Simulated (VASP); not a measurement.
Method: PBE GGA, VASP's PBE PAW potentials (set 64) (plane waves; VASP 6.6.1).

Input for VASP

**KPOINTS**
```
K-points
0
G
  5 5 2
0 0 0
```

**INCAR**
```
ALGO = Normal
EDIFF = 1E-6
EDIFFG = -0.02
ENCUT = 400
GGA = PE
IBRION = 2
ISIF = 3
ISMEAR = 0
LASPH = .True.
LCHARG = .False.
LMAXMIX = 6
LREAL = .False.
LWAVE = .False.
NELM = 100
NSW = 60
PREC = Accurate
SIGMA = 0.05
SYSTEM = HgS
```

### POSCAR
```
HgS
1
    2.2038659798    -3.8172074937     0.0000000000
    2.2038659798     3.8172074937    -0.0000000000
    0.0000000000    -0.0000000000     9.6385253993
Hg S
3 3
Direct
  0.7554438219   1.0000000000   0.6666670000
  1.0000000000   0.7554438219   0.3333330000
  0.2445561782   0.2445561782   0.0000000000
  0.4624672765   0.0000000000   0.1666670000
  0.0000000000   0.4624672765   0.8333330000
  0.5375327235   0.5375327235   0.5000000000
```

POTCAR, in this order: Hg S (PBE.64 set). Program: vasp_std.

Output

### OUTCAR
```
 ion  position               nearest neighbor table
   1  0.755  0.000  0.667-   5 2.39   6 2.39   3 3.72   2 3.72
   2  0.000  0.755  0.333-   4 2.39   6 2.39   3 3.72   1 3.72
   3  0.245  0.245  0.000-   4 2.39   5 2.39   1 3.72   2 3.72
   4  0.462  0.000  0.167-   2 2.39   3 2.39
   5  0.000  0.462  0.833-   1 2.39   3 2.39
   6  0.538  0.538  0.500-   1 2.39   2 2.39
  LATTYP: Found a hexagonal cell.
 ALAT       =     4.4077316510
 C/A-ratio  =     2.1867314443
 Subroutine PRICEL returns:
 Original cell was already a primitive cell.
 Subroutine GETGRP returns: Found  6 space group operations
The static configuration has the point symmetry C_2 .
 The point group associated with its full space group is D_3 .
The dynamic configuration has the point symmetry C_2 .
 Subroutine INISYM returns: Found  6 space group operations
 Subroutine IBZKPT returns following result:
 Found     10 irreducible k-points:

 Following reciprocal coordinates:
            Coordinates               Weight
  0.000000  0.000000  0.000000      1.000000
  0.200000 -0.000000  0.000000      6.000000
  0.400000 -0.000000  0.000000      6.000000
...
```

**OSZICAR**
```
...
DAV:   5    -0.136730459542E+02    0.11936E-05   -0.10686E-06   344   0.752E-03    0.281E-03
DAV:   6    -0.136730456947E+02    0.25947E-06   -0.22069E-07   320   0.349E-03
   6 F= -.13673046E+02 E0= -.13673046E+02  d E =-.192458E-02
       N       E                     dE             d eps       ncg     rms          rms(c)
DAV:   1    -0.136766112956E+02   -0.35653E-02   -0.14608E-01   680   0.266E+00    0.468E-01
DAV:   2    -0.136736004880E+02    0.30108E-02   -0.10298E-02   688   0.896E-01    0.145E-01
DAV:   3    -0.136733288016E+02    0.27169E-03   -0.87579E-04   736   0.193E-01    0.140E-01
DAV:   4    -0.136732750479E+02    0.53754E-04   -0.82604E-05   704   0.457E-02    0.325E-02
DAV:   5    -0.136732598189E+02    0.15229E-04   -0.41636E-05   736   0.582E-02    0.151E-02
DAV:   6    -0.136732586293E+02    0.11896E-05   -0.47566E-06   632   0.123E-02    0.615E-03
DAV:   7    -0.136732584346E+02    0.19466E-06   -0.30670E-07   320   0.481E-03
   7 F= -.13673258E+02 E0= -.13673258E+02  d E =-.212740E-03
       N       E                     dE             d eps       ncg     rms          rms(c)
DAV:   1    -0.136753576897E+02   -0.20991E-02   -0.88940E-02   680   0.208E+00    0.364E-01
DAV:   2    -0.136735281737E+02    0.18295E-02   -0.62729E-03   688   0.699E-01    0.113E-01
DAV:   3    -0.136733626598E+02    0.16551E-03   -0.53279E-04   736   0.150E-01    0.109E-01
DAV:   4    -0.136733282530E+02    0.34407E-04   -0.50028E-05   696   0.357E-02    0.254E-02
DAV:   5    -0.136733181608E+02    0.10092E-04   -0.25367E-05   736   0.453E-02    0.118E-02
DAV:   6    -0.136733171458E+02    0.10150E-05   -0.28128E-06   496   0.954E-03    0.474E-03
DAV:   7    -0.136733169956E+02    0.15024E-06   -0.19966E-07   320   0.369E-03
   8 F= -.13673317E+02 E0= -.13673317E+02  d E =-.271301E-03
       N       E                     dE             d eps       ncg     rms          rms(c)
DAV:   1    -0.136735623109E+02   -0.24517E-03   -0.39752E-02   640   0.106E+00    0.108E-01
DAV:   2    -0.136734725566E+02    0.89754E-04   -0.76093E-04   696   0.198E-01    0.347E-02
DAV:   3    -0.136734586205E+02    0.13936E-04   -0.38322E-05   760   0.414E-02    0.260E-02
DAV:   4    -0.136734542189E+02    0.44016E-05   -0.62972E-06   632   0.123E-02    0.118E-02
DAV:   5    -0.136734524941E+02    0.17248E-05   -0.15219E-06   328   0.876E-03    0.390E-03
DAV:   6    -0.136734520426E+02    0.45152E-06   -0.33238E-07   320   0.421E-03
   9 F= -.13673452E+02 E0= -.13673452E+02  d E =-.135047E-03
       N       E                     dE             d eps       ncg     rms          rms(c)
DAV:   1    -0.136748059848E+02   -0.13535E-02   -0.35803E-01   640   0.319E+00    0.328E-01
DAV:   2    -0.136739735311E+02    0.83245E-03   -0.68497E-03   696   0.596E-01    0.104E-01
DAV:   3    -0.136738500371E+02    0.12349E-03   -0.34402E-04   760   0.124E-01    0.781E-02
DAV:   4    -0.136738188231E+02    0.31214E-04   -0.57888E-05   720   0.372E-02    0.351E-02
DAV:   5    -0.136738117526E+02    0.70704E-05   -0.13263E-05   768   0.256E-02    0.114E-02
DAV:   6    -0.136738105075E+02    0.12451E-05   -0.16657E-06   376   0.867E-03    0.416E-03
DAV:   7    -0.136738106010E+02   -0.93524E-07   -0.14076E-07   320   0.230E-03
  10 F= -.13673811E+02 E0= -.13673811E+02  d E =-.493605E-03
       N       E                     dE             d eps       ncg     rms          rms(c)
DAV:   1    -0.136782857869E+02   -0.44753E-02   -0.14347E+00   640   0.640E+00    0.665E-01
DAV:   2    -0.136749453884E+02    0.33404E-02   -0.27401E-02   696   0.120E+00    0.212E-01
DAV:   3    -0.136744533558E+02    0.49203E-03   -0.13612E-03   760   0.246E-01    0.159E-01
DAV:   4    -0.136743331987E+02    0.12016E-03   -0.23898E-04   720   0.755E-02    0.711E-02
DAV:   5    -0.136743132655E+02    0.19933E-04   -0.52840E-05   776   0.506E-02    0.227E-02
DAV:   6    -0.136743112404E+02    0.20252E-05   -0.69581E-06   656   0.171E-02    0.932E-03
DAV:   7    -0.136743113911E+02   -0.15075E-06   -0.33201E-07   328   0.344E-03
  11 F= -.13674311E+02 E0= -.13674311E+02  d E =-.994396E-03
       N       E                     dE             d eps       ncg     rms          rms(c)
DAV:   1    -0.136901552950E+02   -0.15844E-01   -0.57571E+00   640   0.129E+01    0.137E+00
DAV:   2    -0.136768924003E+02    0.13263E-01   -0.10965E-01   688   0.244E+00    0.436E-01
DAV:   3    -0.136749363984E+02    0.19560E-02   -0.53405E-03   760   0.485E-01    0.325E-01
DAV:   4    -0.136744424266E+02    0.49397E-03   -0.10176E-03   720   0.156E-01    0.147E-01
DAV:   5    -0.136743815812E+02    0.60845E-04   -0.20774E-04   768   0.974E-02    0.450E-02
DAV:   6    -0.136743789416E+02    0.26397E-05   -0.26170E-05   664   0.330E-02    0.190E-02
DAV:   7    -0.136743792391E+02   -0.29751E-06   -0.15361E-06   480   0.688E-03
  12 F= -.13674379E+02 E0= -.13674379E+02  d E =-.106224E-02
       N       E                     dE             d eps       ncg     rms          rms(c)
DAV:   1    -0.136773648381E+02   -0.29859E-02   -0.10310E+00   640   0.539E+00    0.542E-01
DAV:   2    -0.136748814649E+02    0.24834E-02   -0.19858E-02   696   0.993E-01    0.171E-01
DAV:   3    -0.136745305570E+02    0.35091E-03   -0.10176E-03   760   0.213E-01    0.127E-01
DAV:   4    -0.136744670357E+02    0.63521E-04   -0.15618E-04   720   0.609E-02    0.571E-02
DAV:   5    -0.136744654190E+02    0.16168E-05   -0.37230E-05   760   0.436E-02    0.197E-02
DAV:   6    -0.136744686368E+02   -0.32178E-05   -0.51067E-06   632   0.148E-02    0.744E-03
DAV:   7    -0.136744685561E+02    0.80641E-07   -0.20796E-07   320   0.290E-03
  13 F= -.13674469E+02 E0= -.13674469E+02  d E =-.115156E-02
       N       E                     dE             d eps       ncg     rms          rms(c)
DAV:   1    -0.136771193730E+02   -0.26507E-02   -0.40420E-01   640   0.353E+00    0.400E-01
DAV:   2    -0.136749794926E+02    0.21399E-02   -0.87722E-03   672   0.779E-01    0.124E-01
DAV:   3    -0.136747581563E+02    0.22134E-03   -0.67392E-04   768   0.169E-01    0.116E-01
DAV:   4    -0.136747142043E+02    0.43952E-04   -0.71513E-05   720   0.413E-02    0.333E-02
DAV:   5    -0.136747021530E+02    0.12051E-04   -0.29117E-05   760   0.468E-02    0.144E-02
DAV:   6    -0.136747008626E+02    0.12904E-05   -0.35880E-06   568   0.111E-02    0.564E-03
DAV:   7    -0.136747007793E+02    0.83340E-07   -0.22613E-07   320   0.388E-03
  14 F= -.13674701E+02 E0= -.13674701E+02  d E =-.232223E-03
       N       E                     dE             d eps       ncg     rms          rms(c)
DAV:   1    -0.136843182380E+02   -0.96174E-02   -0.15829E+00   640   0.700E+00    0.797E-01
DAV:   2    -0.136759663640E+02    0.83519E-02   -0.34175E-02   672   0.155E+00    0.249E-01
DAV:   3    -0.136751065537E+02    0.85981E-03   -0.25961E-03   776   0.332E-01    0.232E-01
DAV:   4    -0.136749459837E+02    0.16057E-03   -0.28659E-04   720   0.818E-02    0.664E-02
DAV:   5    -0.136749083172E+02    0.37667E-04   -0.11138E-04   760   0.913E-02    0.279E-02
DAV:   6    -0.136749065706E+02    0.17466E-05   -0.14187E-05   656   0.218E-02    0.114E-02
DAV:   7    -0.136749063668E+02    0.20380E-06   -0.83968E-07   352   0.758E-03
  15 F= -.13674906E+02 E0= -.13674906E+02  d E =-.437811E-03
       N       E                     dE             d eps       ncg     rms          rms(c)
DAV:   1    -0.136750036670E+02   -0.97096E-04   -0.25004E-01   640   0.244E+00    0.757E-02
DAV:   2    -0.136750873592E+02   -0.83692E-04   -0.10215E-03   768   0.195E-01    0.292E-02
DAV:   3    -0.136750766352E+02    0.10724E-04   -0.20109E-05   728   0.268E-02    0.180E-02
DAV:   4    -0.136750717361E+02    0.48991E-05   -0.12562E-05   768   0.197E-02    0.594E-03
DAV:   5    -0.136750716240E+02    0.11212E-06   -0.15655E-06   392   0.790E-03
  16 F= -.13675072E+02 E0= -.13675072E+02  d E =-.165257E-03
```

OUTCAR:
```
------------------------ aborting loop because EDIFF is reached ----------------------------------------
  FORCE on cell =-STRESS in cart. coord.  units (eV):
  Direction    XX          YY          ZZ          XY          YZ          ZX
  --------------------------------------------------------------------------------------
  Total       -0.0413282     -0.0413282     -0.0390671      0.0000000     -0.0000000      0.0000000
  in kB       -0.3954238     -0.3954237     -0.3737898      0.0000000     -0.0000000      0.0000000
  external PRESSURE =      -0.3882124 kB  Pullay stress =       0.0000000 kB
  volume of cell :      167.45
      direct lattice vectors                 reciprocal lattice vectors
     2.227305017 -3.857805085 -0.000000000     0.224486541 -0.129607378 -0.000000000
     2.227305017  3.857805085  0.000000000     0.224486541  0.129607378  0.000000000
     0.000000000 -0.000000000  9.744154106     0.000000000 -0.000000000  0.102625635
  FREE ENERGIE OF THE ION-ELECTRON SYSTEM (eV)
  ---------------------------------------------------
  free  energy   TOTEN  =       -13.6750716240 eV

  energy  without entropy=      -13.6750716240  energy(sigma->0) =      -13.67507162

 reached required accuracy - stopping structural energy minimisation
```
(Selected blocks of OUTCAR.)

### CONTCAR
```
HgS
   1.00000000000000
     2.2273050165262864   -3.8578050847849767   -0.0000000000000000
     2.2273050165262864    3.8578050847849767    0.0000000000000000
     0.0000000000000000   -0.0000000000000000    9.7441541055487590
  Hg              S
     3     3
Direct
     0.7624364451959842    0.9999999999982291    0.6666669999999968
     0.9999999999982291    0.7624364451959842    0.3333330000000032
     0.2375635549057884    0.2375635549057884    0.0000000000000000
     0.4517561739387493    0.0000000000024984    0.1666669999999968
     0.0000000000024984    0.4517561739387493    0.8333330000000032
     0.5482438260587521    0.5482438260587521    0.5000000000000000
```

Energy and stress use the plane-wave basis of the starting cell. Without a dispersion term in the relaxation, distances and binding between the weakly bound layers, chains or molecules are unreliable, and so is what depends on them.

The compound is HgS in the cinnabar structure. This run relaxes it. Symmetry was kept, so distortions that lower it aren't found. The start is the result of an earlier pass.
